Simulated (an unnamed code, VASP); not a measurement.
# AlN: VASP beside the unnamed code, part 3 of 3

One calculation is typed for both programs; each brings its own data sets. How far apart do they land? The cell is taken from a series of runs on this material, whose earlier steps may have relaxed, scaled, displaced or heated it; both programs get it as it stands.

VASP 6.6.1 and the unnamed code.

So far: The structure; the unnamed code: zone-centre phonons, LDA; VASP: zone-centre phonons, LDA.

## 3. VASP: zone-centre phonons, LDA (continued)

Level of this step: LDA; plane waves and PAW (N, Al) (VASP).

Numbers of over 12 decimals in the logs are rounded to 6 here.

From OUTCAR (step 3):

```text
ion  position               nearest neighbor table
   1  0.000  0.333  0.380-   7 1.88   7 1.88   8 1.88   5 1.89
   2  0.500  0.833  0.380-   8 1.88   8 1.88   7 1.88   6 1.89
   3  0.500  0.167  0.880-   5 1.88   5 1.88   6 1.88   7 1.89
   4  0.000  0.667  0.880-   6 1.88   6 1.88   5 1.88   8 1.89
   5  0.000  0.333  0.998-   3 1.88   3 1.88   4 1.88   1 1.89   8 3.05   8 3.05   7 3.05   7 3.05
                             7 3.05   7 3.05   6 3.09   6 3.09   6 3.09   6 3.09
   6  0.500  0.833  0.998-   4 1.88   4 1.88   3 1.88   2 1.89   7 3.05   7 3.05   8 3.05   8 3.05
                             8 3.05   8 3.05   5 3.09   5 3.09   5 3.09   5 3.09
   7  0.500  0.167  0.498-   1 1.88   1 1.88   2 1.88   3 1.89   6 3.05   6 3.05   5 3.05   5 3.05
                             5 3.05   5 3.05   8 3.09   8 3.09   8 3.09   8 3.09
   8  0.000  0.667  0.498-   2 1.88   2 1.88   1 1.88   4 1.89   5 3.05   5 3.05   6 3.05   6 3.05
                             6 3.05   6 3.05   7 3.09   7 3.09   7 3.09   7 3.09

  LATTYP: Found a simple orthorhombic cell.
 ALAT       =     3.0886275229
 B/A-ratio  =     1.6004348252
 C/A-ratio  =     1.7320446232

 Subroutine GETGRP returns: Found  4 space group operations
 (whereof  2 operations were pure point group operations)

The static configuration has the point symmetry C_1h.
 The point group associated with its full space group is C_2v.

 Found     45 irreducible k-points:

   k-points           NKPTS =     45   k-points in BZ     NKDIM =     45   number of bands    NBANDS=     24

   dimension x,y,z NGX =    28 NGY =   48 NGZ =   40
   dimension x,y,z NGXF=    56 NGYF=   96 NGZF=   80

   ENCUT  =  600.0 eV  44.10 Ry    6.64 a.u.   6.17 10.68  9.87*2*pi/ulx,y,z

   NELECT =      32.0000    total number of electrons

 k-points in reciprocal lattice and weights: Automatic mesh
   0.00000000  0.00000000  0.00000000       0.005
   0.12500000  0.00000000  0.00000000       0.010
   0.25000000  0.00000000  0.00000000       0.010
   0.37500000  0.00000000  0.00000000       0.010
   0.50000000  0.00000000  0.00000000       0.005
   0.00000000  0.20000000  0.00000000       0.010
   0.12500000  0.20000000  0.00000000       0.020
   0.25000000  0.20000000  0.00000000       0.020
   0.37500000  0.20000000  0.00000000       0.020
[...]
0.37500000  0.40000000  0.40000000       0.040
   0.50000000  0.40000000  0.40000000       0.020

 average (electrostatic) potential at core
       1 -59.6582       2 -59.6582       3 -59.6582       4 -59.6582       5 -69.6453
       6 -69.6453       7 -69.6453       8 -69.6453

   1 f  =   22.766543 THz   143.046411 2PiTHz  759.410146 cm-1    94.154816 meV
             X         Y         Z           dx          dy          dz
      0.000000  1.783206  1.878349     0.000000   -0.476183   -0.071763
      1.544314  4.458026  1.878349    -0.000000    0.476183    0.071763
      1.544314  0.891614  4.349922     0.000000   -0.476183    0.071763
      0.000000  3.566435  4.349922    -0.000000    0.476183   -0.071763
      0.000000  1.783217  4.933308    -0.000000    0.060462    0.120183
      1.544314  4.458038  4.933308    -0.000000   -0.060462   -0.120183
      1.544314  0.891603  2.461734    -0.000000    0.060462   -0.120183
      0.000000  3.566423  2.461734     0.000000   -0.060462    0.120183

   2 f  =   22.200221 THz   139.488100 2PiTHz  740.519652 cm-1    91.812694 meV
             X         Y         Z           dx          dy          dz
      0.000000  1.783206  1.878349     0.000000    0.458319   -0.060610
      1.544314  4.458026  1.878349    -0.000000   -0.458319    0.060610
      1.544314  0.891614  4.349922     0.000000   -0.458319   -0.060610
      0.000000  3.566435  4.349922    -0.000000    0.458319    0.060610
      0.000000  1.783217  4.933308    -0.000000   -0.158902    0.104979
      1.544314  4.458038  4.933308     0.000000    0.158902   -0.104979
      1.544314  0.891603  2.461734    -0.000000    0.158902    0.104979
      0.000000  3.566423  2.461734     0.000000   -0.158902   -0.104979

   3 f  =   21.993257 THz   138.187706 2PiTHz  733.616072 cm-1    90.956760 meV
             X         Y         Z           dx          dy          dz
      0.000000  1.783206  1.878349    -0.000000    0.000017   -0.499937
      1.544314  4.458026  1.878349     0.000000    0.000017   -0.499937
      1.544314  0.891614  4.349922    -0.000000    0.000017    0.499937
      0.000000  3.566435  4.349922    -0.000000    0.000017    0.499937
      0.000000  1.783217  4.933308     0.000000   -0.000004    0.007931
      1.544314  4.458038  4.933308     0.000000   -0.000004    0.007931
      1.544314  0.891603  2.461734     0.000000   -0.000004   -0.007931
      0.000000  3.566423  2.461734     0.000000   -0.000004   -0.007931

   4 f  =   20.693582 THz   130.021609 2PiTHz  690.263590 cm-1    85.581739 meV
             X         Y         Z           dx          dy          dz
      0.000000  1.783206  1.878349    -0.445188    0.000000    0.000000
      1.544314  4.458026  1.878349     0.445188    0.000000   -0.000000
      1.544314  0.891614  4.349922     0.445188    0.000000   -0.000000
      0.000000  3.566435  4.349922    -0.445188    0.000000    0.000000
      0.000000  1.783217  4.933308    -0.227613   -0.000000   -0.000000
      1.544314  4.458038  4.933308     0.227613   -0.000000    0.000000
      1.544314  0.891603  2.461734     0.227613   -0.000000    0.000000
      0.000000  3.566423  2.461734    -0.227613   -0.000000   -0.000000

   5 f  =   20.585725 THz   129.343927 2PiTHz  686.665885 cm-1    85.135681 meV
             X         Y         Z           dx          dy          dz
      0.000000  1.783206  1.878349     0.000000   -0.065253    0.455719
      1.544314  4.458026  1.878349     0.000000    0.065253   -0.455719
      1.544314  0.891614  4.349922    -0.000000   -0.065253   -0.455719
      0.000000  3.566435  4.349922     0.000000    0.065253    0.455719
      0.000000  1.783217  4.933308    -0.000000    0.179396   -0.076675
      1.544314  4.458038  4.933308    -0.000000   -0.179396    0.076675
      1.544314  0.891603  2.461734    -0.000000    0.179396    0.076675
      0.000000  3.566423  2.461734    -0.000000   -0.179396   -0.076675

   6 f  =   20.525781 THz   128.967284 2PiTHz  684.666348 cm-1    84.887770 meV
             X         Y         Z           dx          dy          dz
      0.000000  1.783206  1.878349     0.000000   -0.405703   -0.000015
      1.544314  4.458026  1.878349     0.000000   -0.405703   -0.000015
      1.544314  0.891614  4.349922     0.000000   -0.405703    0.000015
      0.000000  3.566435  4.349922     0.000000   -0.405703    0.000015
      0.000000  1.783217  4.933308    -0.000000    0.292242    0.000083
      1.544314  4.458038  4.933308    -0.000000    0.292242    0.000083
      1.544314  0.891603  2.461734    -0.000000    0.292242   -0.000083
      0.000000  3.566423  2.461734    -0.000000    0.292242   -0.000083

   7 f  =   20.525072 THz   128.962830 2PiTHz  684.642704 cm-1    84.884839 meV
             X         Y         Z           dx          dy          dz
      0.000000  1.783206  1.878349    -0.405692   -0.000000    0.000000
      1.544314  4.458026  1.878349    -0.405692   -0.000000   -0.000000
      1.544314  0.891614  4.349922    -0.405692   -0.000000   -0.000000
      0.000000  3.566435  4.349922    -0.405692   -0.000000    0.000000
      0.000000  1.783217  4.933308     0.292257    0.000000   -0.000000
      1.544314  4.458038  4.933308     0.292257    0.000000    0.000000
      1.544314  0.891603  2.461734     0.292257    0.000000    0.000000
      0.000000  3.566423  2.461734     0.292257    0.000000   -0.000000

   8 f  =   20.216120 THz   127.021628 2PiTHz  674.337177 cm-1    83.607117 meV
             X         Y         Z           dx          dy          dz
      0.000000  1.783206  1.878349    -0.420310    0.000000    0.000000
      1.544314  4.458026  1.878349    -0.420310    0.000000   -0.000000
      1.544314  0.891614  4.349922     0.420310   -0.000000   -0.000000
      0.000000  3.566435  4.349922     0.420310   -0.000000    0.000000
      0.000000  1.783217  4.933308    -0.270812    0.000000    0.000000
      1.544314  4.458038  4.933308    -0.270812    0.000000    0.000000
      1.544314  0.891603  2.461734     0.270812   -0.000000    0.000000
      0.000000  3.566423  2.461734     0.270812   -0.000000   -0.000000

   9 f  =   20.208746 THz   126.975295 2PiTHz  674.091205 cm-1    83.576620 meV
             X         Y         Z           dx          dy          dz
      0.000000  1.783206  1.878349    -0.000000    0.420258   -0.000068
      1.544314  4.458026  1.878349     0.000000    0.420258   -0.000068
      1.544314  0.891614  4.349922    -0.000000   -0.420258   -0.000068
      0.000000  3.566435  4.349922     0.000000   -0.420258   -0.000068
      0.000000  1.783217  4.933308     0.000000    0.270893    0.000058
      1.544314  4.458038  4.933308    -0.000000    0.270893    0.000058
      1.544314  0.891603  2.461734     0.000000   -0.270893    0.000058
      0.000000  3.566423  2.461734    -0.000000   -0.270893    0.000058

  10 f  =   20.204071 THz   126.945919 2PiTHz  673.935251 cm-1    83.557284 meV
             X         Y         Z           dx          dy          dz
      0.000000  1.783206  1.878349    -0.417343   -0.000000   -0.000000
      1.544314  4.458026  1.878349     0.417343   -0.000000    0.000000
      1.544314  0.891614  4.349922    -0.417343    0.000000    0.000000
      0.000000  3.566435  4.349922     0.417343    0.000000   -0.000000
      0.000000  1.783217  4.933308     0.275363   -0.000000    0.000000
      1.544314  4.458038  4.933308    -0.275363   -0.000000   -0.000000
      1.544314  0.891603  2.461734     0.275363    0.000000   -0.000000
      0.000000  3.566423  2.461734    -0.275363    0.000000    0.000000

  11 f  =   19.515745 THz   122.621043 2PiTHz  650.975189 cm-1    80.710601 meV
             X         Y         Z           dx          dy          dz
      0.000000  1.783206  1.878349     0.000000    0.025886    0.415855
      1.544314  4.458026  1.878349    -0.000000   -0.025886   -0.415855
      1.544314  0.891614  4.349922    -0.000000   -0.025886    0.415855
      0.000000  3.566435  4.349922     0.000000    0.025886   -0.415855
    [... 145 further lines ...]
      1.544314  0.891603  2.461734     0.000000    0.000041   -0.405670
      0.000000  3.566423  2.461734     0.000000    0.000041   -0.405670

 MACROSCOPIC STATIC DIELECTRIC TENSOR IONIC CONTRIBUTION
 ------------------------------------------------------
           3.513050     0.000000    -0.000000
           0.000000     3.511835    -0.000000
          -0.000000     0.000000     4.754868
 ------------------------------------------------------

 ELASTIC MODULI CONTR FROM IONIC RELAXATION (kBar)
 Direction    XX          YY          ZZ          XY          YZ          ZX
 --------------------------------------------------------------------------------
 XX        -802.6191    378.4765    469.1441     -0.0000      0.0000      0.0000
 YY         378.4765   -802.3742    469.0163      0.0000      0.0000     -0.0000
 ZZ         469.1441    469.0163  -1037.8575      0.0000     -0.0000     -0.0000
 XY          -0.0000      0.0000      0.0000   -571.2991      0.0000     -0.0000
 YZ           0.0000     -0.0000     -0.0000      0.0000   -164.2416     -0.0000
 ZX           0.0000     -0.0000     -0.0000     -0.0000     -0.0000   -158.5646
 --------------------------------------------------------------------------------

 PIEZOELECTRIC TENSOR IONIC CONTR  for field in x, y, z        (C/m^2)
          XX          YY          ZZ          XY          YZ          ZX
  --------------------------------------------------------------------------------
  x     0.00000    -0.00000    -0.00000    -0.00000    -0.00000    -0.70229
  y     0.00000    -0.00000     0.00000     0.00000    -0.71463    -0.00000
  z    -0.94479    -0.94472     2.09031    -0.00000     0.00000     0.00000
```

## 4. Comparison

Known differences besides the potentials themselves: the two LDA forms differ slightly; fixed occupations in the unnamed code, narrow Gaussian smearing in VASP; VASP's response is taken on the typed mesh, the unnamed code refines its own for the field response alone; the cutoff is 420 eV in the unnamed code and 600 eV in VASP; VASP's log shows a relativistic correction to its local exchange, the unnamed code's none. Total energies have different zeros and are not compared.

The two programs side by side:

```
                                     quantity  unnamed  VASP  difference
                                        ε∞ xx    4.40   4.40     -0.05 %
                                        ε∞ yy    4.40   4.40     +0.05 %
                                        ε∞ zz    4.62   4.62     +0.03 %
 Born charge of N1 (mean of the diagonal) (e)   -2.58  -2.56       -0.01
Born charge of Al5 (mean of the diagonal) (e)    2.58   2.56       +0.01
                        optical mode 1 (cm⁻¹)   224.3  223.9     +0.15 %
                   optical mode 2 to 3 (cm⁻¹)   239.5  239.2     +0.12 %
                        optical mode 4 (cm⁻¹)   306.1  306.6     -0.16 %
                        optical mode 5 (cm⁻¹)   342.5  342.6     -0.03 %
                        optical mode 6 (cm⁻¹)   406.0  407.0     -0.25 %
                        optical mode 7 (cm⁻¹)   504.0  505.0     -0.21 %
                        optical mode 8 (cm⁻¹)   525.6  528.1     -0.48 %
                        optical mode 9 (cm⁻¹)   553.6  555.1     -0.28 %
                       optical mode 10 (cm⁻¹)   620.9  626.5     -0.89 %
                       optical mode 11 (cm⁻¹)   645.3  651.0     -0.87 %
                       optical mode 12 (cm⁻¹)   667.5  673.9     -0.96 %
                       optical mode 13 (cm⁻¹)   667.5  674.1     -0.97 %
                       optical mode 14 (cm⁻¹)   667.5  674.3     -1.01 %
                 optical mode 15 to 16 (cm⁻¹)   678.9  684.6     -0.84 %
                       optical mode 17 (cm⁻¹)   681.6  686.7     -0.74 %
                       optical mode 18 (cm⁻¹)   682.9  690.3     -1.07 %
                       optical mode 19 (cm⁻¹)   729.8  733.6     -0.52 %
                       optical mode 20 (cm⁻¹)   736.2  740.5     -0.58 %
                       optical mode 21 (cm⁻¹)   755.0  759.4     -0.58 %
```

Modes are paired by rising frequency, not by their patterns, so a pair may set unlike modes beside each other; they are those without the splitting of longitudinal modes.

## 5. Results

| Property | Result |
| --- | --- |
| r.m.s. difference of the optical zone-centre modes, each program's sorted by frequency (zone-centre phonons, LDA) | 4.4 cm⁻¹ |
| difference in optical mode 18 (zone-centre phonons, LDA) | -1.1 % |

What this shows: The r.m.s. difference of the optical zone-centre modes, each program's sorted by frequency is 4.4 cm⁻¹ (zone-centre phonons, LDA). Among the rows given in per cent, the largest difference of the zone-centre phonons, LDA pair is in optical mode 18, -1.1 %. How closely two codes agree says nothing of how well the functional describes the real material.

Run times and hardware (LDA, AlN, 8 atoms, k-mesh 8×5×5), on shared hosts:

| program | run | cutoff | hardware | wall time |
| --- | --- | --- | --- | --- |
| VASP | DFPT phonons and dielectric response | 600 eV | 2 MPI ranks of Intel Xeon Platinum 8259CL at 2.50GHz (Skylake/Cascade Lake) | not given |
| unnamed code | DFPT phonons | 420 eV | 4 threads of Arm Neoverse V1 | 63 s |

[Lines on the potential files, build, host, timing and source positions are cut from VASP's logs without a mark.]

[Logs are printed without paths, hosts, clocks, repeated set-up lines and the standing remarks that a program may print on its own settings, such as how far it seeks lower states.]

[Hosts, paths, dates, database ids (printed as entryN), source tags and the programs' standing remarks are cut or masked in the printed files.]

[VASP runs that did not converge can be left out without a line of their own.]
